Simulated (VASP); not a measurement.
VASP input:

### KPOINTS
```
Automatic mesh
0
Gamma
9 9 6
0 0 0
```

**INCAR**
```
SYSTEM = MnSb
PREC = Accurate; ENCUT = 520; LREAL = .FALSE.
LASPH = .TRUE.
EDIFF = 1E-7; NELM = 100; ALGO = Normal
LMAXMIX = 4
ISMEAR = -5
GGA = ML; LUSE_VDW = .TRUE.; AGGAC = 0.0
ZAB_VDW = -1.8867
MAGMOM = -3.4 -3.4 0.1 0.1
ISPIN = 2
ISIF = 2
LWAVE = .FALSE.; LCHARG = .TRUE.; LORBIT = 11
NEDOS = 601
LEFG = .TRUE.
```

POSCAR:
```
MnSb
1
    2.1338659502    -3.6959643317     0.0000000000
    2.1338659502     3.6959643317    -0.0000000000
    0.0000000000     0.0000000000     5.8224380145
Mn Sb
2 2
Direct
  0.0000000000   0.0000000000   0.5000000000
  0.0000000000   0.0000000000   0.0000000000
  0.3333330000   0.6666670000   0.2500000000
  0.6666670000   0.3333330000   0.7500000000
```

POTCAR, in this order: Mn_pv Sb (PBE.64 set). Program: vasp_std.

Problem. Translate this vdW-DF2 calculation to Quantum ESPRESSO's pw.x.

Solution. One equivalent input (not run):
```
&CONTROL
  calculation = 'scf'
  pseudo_dir = './pseudo'
  outdir = './out'
  tprnfor = .true.
  tstress = .true.
/
&SYSTEM
  ibrav = 0
  nat = 4
  ntyp = 2
  ecutwfc = 96
  occupations = 'tetrahedra'
  input_dft = 'vdw-df2'
  nspin = 2
  starting_magnetization(1) = -0.34
  starting_magnetization(2) = 0.01
/
&ELECTRONS
  conv_thr = 7.3e-09
  electron_maxstep = 100
/
ATOMIC_SPECIES
  Mn 54.938 Mn.upf
  Sb 121.760 Sb.upf
CELL_PARAMETERS angstrom
     2.1338660   -3.6959643    0.0000000
     2.1338660    3.6959643   -0.0000000
     0.0000000    0.0000000    5.8224380
ATOMIC_POSITIONS crystal
  Mn   0.0000000  0.0000000  0.5000000
  Mn   0.0000000  0.0000000  0.0000000
  Sb   0.3333330  0.6666670  0.2500000
  Sb   0.6666670  0.3333330  0.7500000
K_POINTS automatic
  9 9 6 0 0 0
```
The two are equivalent in intent, not identical: the potentials are each code's own (VASP's PAW set, PseudoDojo norm-conserving files in pw.x), so ENCUT and ecutwfc are chosen apart and not converted; conv_thr bounds pw.x's estimated SCF error, while EDIFF bounds the energy change between steps; starting_magnetization is a fraction of the valence charge and MAGMOM a moment in μB, so they match only roughly; the field gradients of LEFG aren't asked of the other code.

The compound is MnSb in the NiAs type structure. It was relaxed first, which changed the volume by +7 %.
